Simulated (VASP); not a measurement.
Here is the system:

```yaml
crystal:
  lattice:
    - [5.04969, 0.00000, 0.00000]
    - [0.00000, 5.04969, 0.00000]
    - [0.00000, 0.00000, 5.04969]
  atoms:
    - { symbol: Sr, position: [0.00000, 0.00000, 0.00000] }
    - { symbol: Bi, position: [0.50000, 0.50000, 0.00000] }
    - { symbol: Bi, position: [0.00000, 0.50000, 0.50000] }
    - { symbol: Bi, position: [0.50000, 0.00000, 0.50000] }
```

These are PBEsol GGA, VASP's PBE PAW potentials (set 64) (plane waves; VASP) values and carry that method's errors. Numerical set-up: 300 eV cut-off, 5×5×5 Γ-centred mesh, Gaussian smearing of 0.10 eV, potentials Sr_sv Bi_d.

At this cut-off the stress carries a Pulay error, which pulls relaxed volumes low.

Question: Give the stress tensor in GPa (positive for a compressed cell).

Answer: 
```
-2.12   0.00   0.00
 0.00  -2.12   0.00
 0.00   0.00  -2.12
```
The pressure is its mean diagonal, -2.12 GPa.

The structure comes from a computed database's SrBi3 entry (Pm-3m); how it stands against other phases isn't given here. The cell was not relaxed at this level. The electron count is odd and the run is not spin-polarised, which forces a metal.
